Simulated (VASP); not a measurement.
Here is the system:

```
NaF
1.0
    0.00000     2.34605     2.34605
    2.34605     0.00000     2.34605
    2.34605     2.34605     0.00000
Na F
1 1
Cartesian
  0.00000   0.00000   0.00000
  2.34605   2.34605   2.34605
```

These are PBE GGA, VASP's PBE PAW potentials (set 64) (plane waves; VASP) values and carry that method's errors. Numerical set-up: 600 eV cut-off, 10×10×10 Γ-centred mesh, Gaussian smearing of 0.050 eV, potentials Na_pv F.

Stress in GPa, positive for a compressed cell; the cube axes lie along x, y and z, and the ions stay on their sites.

| strain | σxx | σyy | σzz |
|---|---|---|---|
| none | 0.04 | 0.04 | 0.04 |
| εxx = -2.0 %, εyy = -2.0 %, εzz = -2.0 % | 3.26 | 3.26 | 3.26 |
| εxx = +2.0 %, εzz = +2.0 % | -1.99 | -0.81 | -1.99 |
| εyy = -2.0 %, εzz = -2.0 % | 0.96 | 2.73 | 2.73 |

Fit C11 and C12 to these rows, and predict the stress for εyy = -4.0 %.

Least squares on Δσ_i = −C11 ε_i − C12 (ε_j + ε_k) over all components shown gives C11 = 100 GPa and C12 = 26 GPa, and so σxx, σyy, σzz = 1.07, 4.02, 1.07 GPa. The run gave 1.00, 5.00, 1.00 GPa; the difference holds the non-linear terms and numerical noise.

Left out are shears, moved atoms, failed runs and, from the fit, strains over 2.5 %.

The compound is NaF in the rock salt structure.
